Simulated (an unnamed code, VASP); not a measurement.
**GeCl2 in two plane-wave programs**

Wanted: the spread between two codes on one cell, functional and k mesh. Of the first pair: The structure shown is the end of the unnamed-code relaxation below.

Method: plane waves, with VASP 6.6.1 beside it; PBE, in the unnamed code.

## 1. Set-up

The cell holds 3 atoms: 1 Ge and 2 Cl. Cell: a = 3.939 Å, b = 3.939 Å, c = 29.200 Å, α = 90.0°, β = 90.0°, γ = 120.0°. Vacuum lies along c.

## 2. The unnamed code: relaxation, PBE

The unnamed code runs on its PAW soft_1 files.

This run makes the geometry at which the two programs are then compared.

input.yaml

```yaml
crystal:
  lattice:
    - [3.9388706285, 0.0, 0.0]
    - [-1.9694353142, 3.4111620265, 0.0]
    - [0.0, 0.0, 29.2]
  atoms:
    - { symbol: Ge, position: [0.0, 0.0, 0.3424657534] }
    - { symbol: Cl, position: [0.3333333333, 0.6666666667, 0.3928477718] }
    - { symbol: Cl, position: [0.6666666667, 0.3333333333, 0.2920837351] }
  periodic: [true, true, false]
kpoints:
  mp_grid: { grid: [9, 9, 1] }
hamiltonian:
  xc: pbe
  pseudopotentials: { kind: paw, paw: { folder: soft_1 } }
scf:
  occupations: { method: gaussian, width: 0.02 }
output:
  forces: true
  stress: true
  eigenvalues: true
  write_density: true
  write_potential: true
  elf: true
  volumetric_format: npy
relax:
  adjacent_minimum: "off"
  f_tol: 0.005
  max_steps: 80
  cell: { stress_2d_tol: 0.02 }
```

Command:

```sh
> dft run input.yaml --threads 8 --pin off --max-ram 16384MiB --backend cpu --events-out ev --progress --plain --runs-dir out
```

Numbers of over 12 decimals in the logs are rounded to 6 here.

The program printed:

```text
Engine: dft, aarch64-unknown-linux-gnu
Pseudopotentials: kind: paw
Pseudopotential: Ge, paw, valence charge 14, recommended cutoff 420 eV (normal), soft_1/Ge.paw
Pseudopotential: Cl, paw, valence charge 7, recommended cutoff 420 eV (normal), soft_1/Cl.paw
Functional definition: PBE
  parameter kappa = 0.804
  parameter beta = 0.066725
  exchange = pbe_x(kappa = kappa, mu = beta*pi^2/3)
  correlation = pbe_c(beta = beta)
Crystal: 3 atoms, lattice volume = 392.335 Å³
Basis set: ecut = 420 eV, 7789 PW (Γ), exchange–correlation on 54×54×400 points (8 copies of the dense FFT grid, shifted against one another)
Bands: 18, of which v1, the nominal top of the filled ones, is band 14 counted from 1 (13 counted from 0)
Symmetry: 12 space group operations
Space group: P-3m1 (ITA 164), of the structure as read, at distance tolerance 7.3e-5 Å
k-points: 12 of 81
Non-local potential: Ge, projectors of the file, l = 0: 2, l = 1: 2, l = 2: 3, l = 3: 1
Non-local potential: Cl, projectors of the file, l = 0: 2, l = 1: 2, l = 2: 1
PAW form: soft (Blöchl's): semilocal exchange-correlation on the pseudo side does not see the compensation charge
PAW one-centre angular grid: Ge, 590 points (default); XC on 64 Gauss nodes
PAW one-centre angular grid: Cl, 110 points (default); XC on 64 Gauss nodes
Initial density: superposition of atomic densities (neutral atoms: chi_scale 0, normalization atom)
Initial wavefunctions: pseudopotential atomic-orbital guess
Functional: x = pbe(κ = 0.804, μ = 0.219515), c = pbe(β = 0.066725)
SCF iter   1: F=—  HF=-6456.736272 eV  |F-HF|=—  |Δ(HF+E_count)|=         —  Δρ=1.34e-2  dr2=1.62e0  ethr=3.10e-3  ⟨swp⟩=11.7  Hψ=1687  notcnv=0
preconditioner: auto → none  [insulator: Δε(μ)=3.143 eV  Ē_g=10.865 eV  σ=0.020 eV  W_gap=1.00  n_scr=16 (ndim 8)  ℏωp=8.0 eV  f_vac=0.777  D(μ)=0.00/eV (n_scr^D=0)  ε∞_Penn≈1.5]
SCF iter   2: F=—  HF=-6456.402618 eV  |F-HF|=—  |Δ(HF+E_count)|=   3.34e-1  Δρ=7.65e-3  dr2=4.21e-1  ethr=3.10e-3  ⟨swp⟩=4.2  Hψ=573  notcnv=0
SCF iter   3: F=—  HF=-6456.292694 eV  |F-HF|=—  |Δ(HF+E_count)|=   1.10e-1  Δρ=2.77e-3  dr2=2.43e-2  ethr=1.50e-3  ⟨swp⟩=4.2  Hψ=546  notcnv=0
SCF iter   4: F=—  HF=-6456.297438 eV  |F-HF|=—  |Δ(HF+E_count)|=   4.74e-3  Δρ=7.92e-4  dr2=1.40e-3  ethr=8.68e-5  ⟨swp⟩=3.3  Hψ=476  notcnv=0
SCF iter   5: F=—  HF=-6456.297968 eV  |F-HF|=—  |Δ(HF+E_count)|=   5.30e-4  Δρ=1.86e-4  dr2=1.02e-4  ethr=5.02e-6  ⟨swp⟩=2.3  Hψ=433  notcnv=0
SCF iter   6: F=—  HF=-6456.297995 eV  |F-HF|=—  |Δ(HF+E_count)|=   2.72e-5  Δρ=5.06e-5  dr2=6.64e-6  ethr=3.63e-7  ⟨swp⟩=2.1  Hψ=385  notcnv=0
SCF iter   7: F=—  HF=-6456.297938 eV  |F-HF|=—  |Δ(HF+E_count)|=   5.72e-5  Δρ=9.82e-6  dr2=1.77e-7  ethr=2.37e-8  ⟨swp⟩=2.8  Hψ=388  notcnv=0
SCF iter   8: F=-6456.297938 eV  HF=-6456.297938 eV  |F-HF|=1.97e-9  |Δ(HF+E_count)|=   2.55e-7  Δρ=1.04e-6  dr2=2.54e-9  ethr=3.57e-10  ⟨swp⟩=16.4  Hψ=2242  notcnv=0
SCF 1 converged in 8 iterations: F = -6456.297938 eV  dr2 = 2.54e-9
  greatest PAW one-centre occupation: 0.999 electrons in one spin orbital (limit 2), on the Ge atom at site 0 (counted from 0), in its partial waves of l = 2
relax step   1: F+E_penalty+E_count = -6456.29793816 eV  Δ(F+E_penalty+E_count) = +0.000e0 eV  max|allowed force component| = 9.765e-4 eV/Å  Δτ_max = 0.0000 Å  P = +0.001 N/m  Ω = 392.335 Å³  fix = [c, alpha, beta]  reactions: c +0.000 N/m  (8 SCF iters, dr2 threshold 1.00e-7 eV, accepted)
Initial density: handed on by an earlier stage of this run
Initial wavefunctions: pseudopotential atomic-orbital guess (no wavefunctions were taken with the density)
iter 1 solved again at ethr=4.04e-6 eV; its pass at ethr=3.10e-3 eV (dr2=1.13e-3 eV) is discarded
SCF iter   1: F=—  HF=-6456.297999 eV  |F-HF|=—  |Δ(HF+E_count)|=         —  Δρ=3.14e-6  dr2=3.60e-8  ethr=4.04e-6  ⟨swp⟩=4.0  Hψ=2444  notcnv=0
eigensolver tolerance schedule: the retry pair's looser diagonalisation over-reported the residual by 31412.57 of it (diagonalisation noise at an unbounded share of the residual, at the tolerance the schedule requests for it); recorded, not acted on — ethr = c·dr2/N_el stays at c = 1.0e-1
preconditioner: auto → none  [insulator: Δε(μ)=2.619 eV  Ē_g=10.344 eV  σ=0.020 eV  W_gap=1.00  n_scr=16 (ndim 8)  ℏωp=8.0 eV  f_vac=0.780  D(μ)=0.00/eV (n_scr^D=0)  ε∞_Penn≈1.6]
SCF iter   2: F=—  HF=-6456.297938 eV  |F-HF|=—  |Δ(HF+E_count)|=   6.05e-5  Δρ=3.10e-6  dr2=7.42e-8  ethr=1.29e-10  ⟨swp⟩=5.5  Hψ=831  notcnv=0
SCF iter   3: F=—  HF=-6456.297938 eV  |F-HF|=—  |Δ(HF+E_count)|=   3.85e-8  Δρ=1.27e-6  dr2=7.40e-9  ethr=1.29e-10  ⟨swp⟩=2.0  Hψ=384  notcnv=0
SCF iter   4: F=—  HF=-6456.297938 eV  |F-HF|=—  |Δ(HF+E_count)|=   5.82e-9  Δρ=7.85e-7  dr2=4.33e-9  ethr=2.64e-11  ⟨swp⟩=2.0  Hψ=372  notcnv=0
SCF iter   5: F=—  HF=-6456.297938 eV  |F-HF|=—  |Δ(HF+E_count)|=   2.50e-9  Δρ=8.25e-8  dr2=4.94e-11  ethr=1.55e-11  ⟨swp⟩=2.2  Hψ=386  notcnv=0
SCF iter   6: F=—  HF=-6456.297938 eV  |F-HF|=—  |Δ(HF+E_count)|=  7.28e-12  Δρ=5.72e-8  dr2=1.84e-11  ethr=1.00e-12  ⟨swp⟩=2.0  Hψ=301  notcnv=0
SCF iter   7: F=-6456.297938 eV  HF=-6456.297938 eV  |F-HF|=2.27e-11  |Δ(HF+E_count)|=  1.82e-12  Δρ=1.66e-8  dr2=1.12e-12  ethr=1.00e-12  ⟨swp⟩=7.9  Hψ=1415  notcnv=0
SCF 2 converged in 7 iterations: F = -6456.297938 eV  dr2 = 1.12e-12
relax step   2: F+E_penalty+E_count = -6456.29793816 eV  Δ(F+E_penalty+E_count) = -8.959e-10 eV  max|allowed force component| = 9.754e-4 eV/Å  Δτ_max = 0.0000 Å  P = +0.001 N/m  Ω = 392.335 Å³  fix = [c, alpha, beta]  reactions: c +0.000 N/m  stress off target by 8.73e-4 N/m on what of the cell is left free  SCF on the basis re-selected at this cell (its energy is not comparable with the rows above)  (7 SCF iters)
basis re-selected at this cell: Δ(F+E_penalty+E_count) = -8.959e-10 eV, ΔP = +0.000 N/m vs the last step (what re-selecting the basis moved, of the pressure what is left beyond the Pulay correction that the steps carried, after the strain that the cell walked since its last selection, with what the two solves' SCF thresholds leave and, on support functions, any second-order correction that the steps lacked; it is no  [...]
SCF converged after 7 iterations
Free energy (F): -6456.297938 eV
Harris-Foulkes:  -6456.297938 eV  (|F-HF|=2.27e-11)
Internal energy: -6456.297938 eV  (E = F + TS)
E sigma→0 (E₀):  -6456.297938 eV
Fermi energy:    -5.726943 eV
--- Per-component energies (eV) ---
  E_band       = -529.175755
  E_kinetic    = 393.516808
  E_local      = -34338.287181  (includes V_loc(G=0)·N_el)
  E_nonlocal   = 271.816645
  E_hartree    = 16859.411592
  E_xc         = -286.360534
  E_vxc        = -297.048718  (∫ρ·V_xc dr)
  E_paw        = -3320.715688  (= ΣΔE_a)
  E_vpaw       = -277.996829  (= ΣTr[D̂ρ^β])
  E_aug_tail   = 0.000239  (compensation charges beyond the density's cutoff)
  E_ewald      = 13964.320181
  E_smearing   = -0.000000  (= −TS)
  E_closure    = -0.000000  (closes the sum)
  Σ components = -6456.297938   (vs F -6456.297938, Δ=0.00e0)
--- Forces (eV/Å), atoms counted from 1 ---
  atom   1  Ge     0.00000000    -0.00000000     0.00000000
  atom   2  Cl     0.00000000    -0.00000000    -0.00097538
  atom   3  Cl    -0.00000000     0.00000000     0.00097538
  max |Σ_I F_I| component: 3.70e-17 eV/Å
--- 2D stress c σ (N/m, compression-positive) ---
        0.000873      -0.000000       0.000000
       -0.000000       0.000873       0.000000
        0.000000       0.000000       0.000000
  P = ½ c Tr σ = 0.0009 N/m
--- Band table (eV; the first three rows and the last of 12) ---
  k-point 0: bands = [... 10 lower, -8.7256, -8.7256, -8.6816, -7.6798, -4.4175, -3.0004, -3.0004, -0.4790]
  k-point 1: bands = [... 10 lower, -8.8970, -8.6699, -8.6232, -7.3987, -4.0733, -3.0804, -2.8748, -0.2683]
  k-point 2: bands = [... 10 lower, -9.2708, -8.6572, -8.6069, -7.2024, -3.6617, -2.7658, -2.5957, 0.0771]
  k-point 11: bands = [... 10 lower, -10.0854, -8.7391, -8.7391, -7.0365, -2.3844, -2.3844, -2.0307, 1.6787]
--- Relaxed structure (1 steps of the walk, 1 accepted, 1 SCFs on fresh bases) ---
  F+E_penalty+E_count = -6456.29793816 eV   max|allowed force component| = 9.754e-4 eV/Å   (the final SCF, on the basis selected at the relaxed cell)
  cell:  # Å, volume = 392.3349 Å³
    - [3.938871, -2.8867421848832376e-11, 0.0]
    - [-1.969435, 3.411162, 0.0]
    - [0.0, 0.0, 29.2]
  atoms:
    - { symbol: Ge, position: [0.0, 0.0, 0.342466] }
    - { symbol: Cl, position: [0.333333, 0.666667, 0.392848] }
    - { symbol: Cl, position: [0.666667, 0.333333, 0.292084] }
```

The job ended after 2.2 s (8 threads of Arm Neoverse V2, shared host; peak memory 0.79 GiB).

The column dr2 measures how far the density is from self-consistency, as an energy; F and HF (Harris–Foulkes) agree once it is small.

## 3. VASP: single point, PBE, relaxed cell, pair 1

The same cell, functional, mesh and smearing now go to VASP, with its own data sets.

Lines of VASP's logs that name or quote its potential files are left out.

INCAR

```
SYSTEM = GeCl2
PREC = Accurate
ENCUT = 410
EDIFF = 1E-06
NELM = 120
ISMEAR = 0
SIGMA = 0.02
LREAL = .FALSE.
ALGO = Normal
GGA = PE
NBANDS = 20
LORBIT = 11
LWAVE = .FALSE.
LCHARG = .FALSE.
ISIF = 2
LDIPOL = .TRUE.
IDIPOL = 3
DIPOL = 0.5 0.5 0.342
LVHAR = .TRUE.
LASPH = .TRUE.
GGA_COMPAT = .FALSE.
EFERMI = MIDGAP
NELMDL = -8
KPAR = 2
```

POSCAR

```
GeCl2
1.0
    3.9388706285      0.0000000000      0.0000000000
   -1.9694353142      3.4111620265      0.0000000000
    0.0000000000      0.0000000000     29.2000000000
Ge Cl
1 2
Direct
    0.0000000000      0.0000000000      0.3424657534
    0.3333333333      0.6666666667      0.3928477718
    0.6666666667      0.3333333333      0.2920837351
```

KPOINTS

```
Automatic mesh
0
Gamma
9 9 1
0 0 0
```

PAW data sets: Ge_d and Cl (PBE family, release 64).

Command:

```sh
> mpirun -np 2 vasp_std
```

The program printed:

```text
[banner, memory and clock lines left out]
running    2 mpi-ranks, on    1 nodes
 distrk:  each k-point on    1 cores,    2 groups
 distr:  one band on    1 cores,    1 groups

 POSCAR found type information on POSCAR GeCl
 POSCAR found :  2 types and       3 ions
 LDA part: xc-table for (Slater+PW92), standard interpolation
 POSCAR, INCAR and KPOINTS ok, starting setup
 FFT: planning ... GRIDC
 FFT: planning ... GRID_SOFT
 FFT: planning ... GRID
 WAVECAR not read
 entering main loop
       N       E                     dE             d eps       ncg     rms          rms(c)
DAV:   1     0.208580092314E+03    0.20858E+03   -0.10437E+04   568   0.102E+03
DAV:   2     0.260392811227E+02   -0.18254E+03   -0.17692E+03   656   0.221E+02
DAV:   3    -0.941280972221E+01   -0.35452E+02   -0.35242E+02   604   0.112E+02
DAV:   4    -0.108670408671E+02   -0.14542E+01   -0.14490E+01   608   0.317E+01
DAV:   5    -0.109161728001E+02   -0.49132E-01   -0.49129E-01   692   0.579E+00
DAV:   6    -0.109167779220E+02   -0.60512E-03   -0.60512E-03   724   0.556E-01
DAV:   7    -0.109168019415E+02   -0.24020E-04   -0.24019E-04   724   0.931E-02
DAV:   8    -0.109168033688E+02   -0.14273E-05   -0.14274E-05   724   0.196E-02    0.529E+00
DAV:   9    -0.104763257927E+02    0.44048E+00   -0.13213E+00   628   0.703E+00    0.327E+00
DAV:  10    -0.104777128989E+02   -0.13871E-02   -0.26396E-01   640   0.252E+00    0.151E+00
DAV:  11    -0.104808486317E+02   -0.31357E-02   -0.48872E-02   612   0.201E+00    0.229E-01
DAV:  12    -0.104799193139E+02    0.92932E-03   -0.59720E-03   656   0.647E-01    0.116E-01
DAV:  13    -0.104803034453E+02   -0.38413E-03   -0.52027E-04   552   0.137E-01    0.591E-02
DAV:  14    -0.104806436954E+02   -0.34025E-03   -0.15787E-04   564   0.871E-02    0.183E-02
DAV:  15    -0.104807275470E+02   -0.83852E-04   -0.28029E-05   652   0.278E-02    0.946E-03
DAV:  16    -0.104808659281E+02   -0.13838E-03   -0.18963E-05   548   0.241E-02    0.682E-03
DAV:  17    -0.104809397612E+02   -0.73833E-04   -0.11677E-05   616   0.147E-02    0.362E-03
DAV:  18    -0.104810157123E+02   -0.75951E-04   -0.15383E-05   472   0.143E-02    0.401E-03
DAV:  19    -0.104810321854E+02   -0.16473E-04   -0.20858E-06   536   0.705E-03    0.820E-04
DAV:  20    -0.104810392983E+02   -0.71129E-05   -0.58940E-07   488   0.395E-03    0.173E-03
DAV:  21    -0.104810401227E+02   -0.82442E-06   -0.43396E-08   380   0.122E-03
   1 F= -.10481040E+02 E0= -.10481040E+02  d E =0.000000E+00
```

Parts of OUTCAR (step 3):

```text
ion  position               nearest neighbor table
   1  0.000  0.000  0.342-   3 2.71   3 2.71   3 2.71   2 2.71   2 2.71   2 2.71
   2  0.333  0.667  0.393-   1 2.71   1 2.71   1 2.71
   3  0.667  0.333  0.292-   1 2.71   1 2.71   1 2.71

  LATTYP: Found a hexagonal cell.
 ALAT       =     3.9388706285
 C/A-ratio  =     7.4132924775

 Subroutine GETGRP returns: Found 12 space group operations
 (whereof  6 operations were pure point group operations)

The static configuration has the point symmetry C_3v.
 The point group associated with its full space group is D_3d.

 Found     12 irreducible k-points:

   k-points           NKPTS =     12   k-points in BZ     NKDIM =     12   number of bands    NBANDS=     20

   dimension x,y,z NGX =    28 NGY =   28 NGZ =  196
   dimension x,y,z NGXF=    56 NGYF=   56 NGZF=  392

   ENCUT  =  410.0 eV  30.13 Ry    5.49 a.u.   6.50  6.50 48.21*2*pi/ulx,y,z

   NELECT =      28.0000    total number of electrons

 k-points in reciprocal lattice and weights: Automatic mesh
   0.00000000  0.00000000  0.00000000       0.012
   0.11111111 -0.00000000  0.00000000       0.074
   0.22222222  0.00000000  0.00000000       0.074
   0.33333333  0.00000000  0.00000000       0.074
   0.44444444  0.00000000  0.00000000       0.074
   0.11111111  0.11111111  0.00000000       0.074
   0.22222222  0.11111111  0.00000000       0.148
   0.33333333  0.11111111  0.00000000       0.148
   0.44444444  0.11111111  0.00000000       0.074
   0.22222222  0.22222222  0.00000000       0.074
   0.33333333  0.22222222  0.00000000       0.148
   0.33333333  0.33333333  0.00000000       0.025

 dipolmoment           0.000000      0.000000     -0.000001 electrons x Angstroem

 average (electrostatic) potential at core
       1 -83.9844       2 -99.8656       3 -99.8656

 E-fermi :  -4.0966

 k-point     1 :       0.0000    0.0000    0.0000
  band No.  band energies     occupation
    ...
     10      -7.1806      2.00000
     11      -7.0948      2.00000
     12      -7.0948      2.00000
     13      -7.0535      2.00000
     14      -6.0475      2.00000
     15      -2.7862      0.00000
     16      -1.3626      0.00000
     17      -1.3626      0.00000
     18       1.1519      0.00000
     19       1.2783      0.00000
    ...

 k-point     2 :       0.1111   -0.0000    0.0000
  band No.  band energies     occupation
    ...
     10      -7.4072      2.00000
     11      -7.2662      2.00000
     12      -7.0421      2.00000
     13      -6.9923      2.00000
     14      -5.7669      2.00000
     15      -2.4416      0.00000
     16      -1.4435      0.00000
     17      -1.2370      0.00000
     18       1.3633      0.00000
     19       1.3976      0.00000
    ...

 k-point     3 :       0.2222    0.0000    0.0000
  band No.  band energies     occupation
    ...
     10      -7.7207      2.00000
     11      -7.6409      2.00000
     12      -7.0293      2.00000
     13      -6.9761      2.00000
     14      -5.5718      2.00000
     15      -2.0278      0.00000
     16      -1.1309      0.00000
     17      -0.9580      0.00000
     18       1.7142      0.00000
     19       1.8797      0.00000
    ...

  Total       -0.0920953     -0.0920953     -0.0886962     -0.0000000      0.0000000      0.0000000
  in kB       -0.3760893     -0.3760893     -0.3622086     -0.0000000      0.0000000      0.0000000
  external PRESSURE =      -0.3714624 kB  Pullay stress =       0.0000000 kB

  energy-cutoff  :      410.00
  volume of cell :      392.33
      direct lattice vectors                 reciprocal lattice vectors
     3.938870629  0.000000000  0.000000000     0.253879879  0.146577617  0.000000000
    -1.969435314  3.411162026  0.000000000     0.000000000  0.293155233  0.000000000
     0.000000000  0.000000000 29.200000000     0.000000000  0.000000000  0.034246575

 POSITION                                       TOTAL-FORCE (eV/Angst)
 -----------------------------------------------------------------------------------
      0.00000      0.00000     10.00000         0.000000      0.000000     -0.000000
     -0.00000      2.27411     11.47115         0.000000     -0.000000      0.000573
      1.96944      1.13705      8.52885        -0.000000      0.000000     -0.000573
 -----------------------------------------------------------------------------------
    total drift:                                0.000000     -0.000000      0.000151

  FREE ENERGIE OF THE ION-ELECTRON SYSTEM (eV)
  ---------------------------------------------------
  free  energy   TOTEN  =       -10.4810401227 eV

  energy  without entropy=      -10.4810401227  energy(sigma->0) =      -10.48104012

 vacuum level on the upper side and lower side of the slab         1.623         1.623

 total charge
# of ion       s       p       d       tot
------------------------------------------
    1        1.441   0.499  10.022  11.962
    2        1.608   3.474   0.000   5.082
    3        1.608   3.474   0.000   5.082
--------------------------------------------------
tot          4.656   7.447  10.022  22.125

[... 3 further parts left out ...]
```

The run ends at a pressure of -0.04 GPa, with forces up to 5.7e-4 eV/Å.

## 4. Comparison

Known differences besides the potentials themselves: the unnamed code cuts the interaction across the vacuum, VASP repeats the sheet with a dipole correction (LDIPOL); the cutoff is 420 eV in the unnamed code and 410 eV in VASP. Total energies have different zeros and are not compared.

Both answers:

```
              quantity  unnamed  VASP  difference
gap on the k mesh (eV)   2.619  2.621      -0.002
```

A gap on the mesh is an upper bound, since the band edges may lie between its points. Where the cell holds vacuum, a pressure given here is an average over it and none of the material.

## 5. The unnamed code: relaxation, PBE

The two programs are compared at the cell with which this relaxation starts, whose forces are those of its first step.

The structure compared here is the start of the unnamed-code relaxation; VASP solves that cell, so the two are compared at the walk's first step.

input.yaml

```yaml
crystal:
  lattice:
    - [3.85, 0.0, 0.0]
    - [-1.925, 3.3342, 0.0]
    - [0.0, 0.0, 20.0]
  atoms:
    - { symbol: Ge, position: [0.0, 0.0, 0.5] }
    - { symbol: Cl, position: [0.333333, 0.666667, 0.5675] }
    - { symbol: Cl, position: [0.666667, 0.333333, 0.4325] }
  periodic: [true, true, false]
kpoints:
  mp_grid: { grid: [6, 6, 1] }
hamiltonian:
  xc: pbe
  pseudopotentials: { kind: paw, paw: { folder: soft_1 } }
scf:
  occupations: { method: gaussian, width: 0.1 }
output:
  forces: true
  stress: true
  eigenvalues: true
relax:
  adjacent_minimum: "off"
  f_tol: 0.05
  max_steps: 80
  cell: { stress_2d_tol: 0.02 }
```

Command:

```sh
> dft run input.yaml --threads 8 --pin off --max-ram 16384MiB --backend cpu --events-out ev --progress --plain --runs-dir out
```

The program printed:

```text
[...]
--- Band table (eV; the first three rows and the last of 7) ---
[...]
--- Relaxed structure (6 steps of the walk, 6 accepted, 1 SCFs on fresh bases) ---
[...]
cell:  # Å, volume = 392.3349 Å³
    - [3.938871, 0.0, 0]
    - [-1.969435, 3.411162, 0]
    - [0, 0, 29.200000]
  atoms:
    - { symbol: Ge, position: [0, 0, 0.342466] }
    - { symbol: Cl, position: [0.333333, 0.666667, 0.392848] }
    - { symbol: Cl, position: [0.666667, 0.333333, 0.292084] }
[key lines of the parts left out:]
SCF converged after 8 iterations
Free energy (F): -6456.297660 eV
Fermi energy:    -5.725621 eV
P = ½ c Tr σ = 0.0034 N/m
```

Elapsed: 4.2 s, on 8 threads of Arm Neoverse V2, shared host; peak memory 0.67 GiB.

[end of part 1 of 2]

[Lines on the potential files, build, host, timing and source positions are cut from VASP's logs without a mark.]

[Logs are printed without paths, hosts, clocks, repeated set-up lines and the standing remarks that a program may print on its own settings, such as how far it seeks lower states.]

[Hosts, paths, dates, database ids (printed as entryN), source tags and the programs' standing remarks are cut or masked in the printed files.]

[VASP runs that did not converge can be left out without a line of their own.]
